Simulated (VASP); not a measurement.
G0W0@PBE gap of C (diamond) on a 4×4×4 Γ-centred mesh, against NBANDS, at ENCUTGW = 200 and NOMEGA = 64; VASP with its GW potentials, 500 eV. The gap is the smallest on this mesh. Fit it as a straight line in 1/NBANDS.

```
NBANDS  gap (eV)
------  --------
64         5.832
96         5.838
144        5.847
224        5.852
```

Problem. Fit the rows as the text says and predict the value at 303.

Solution. The line's intercept is 5.859 eV. The line misses the rows by up to 0.002 and gives 5.853 at 303. The run gave 5.852, -0.001 from the line. That is the same as at 224 to the digits shown: at this fixed ENCUTGW the gap has levelled off below the intercept, which is therefore not its limit in NBANDS.

Left out are failed runs, those that VASP or the mesh makes unfit, and the lowest settings.

The compound is C in the diamond structure. The cell was not relaxed at this level.
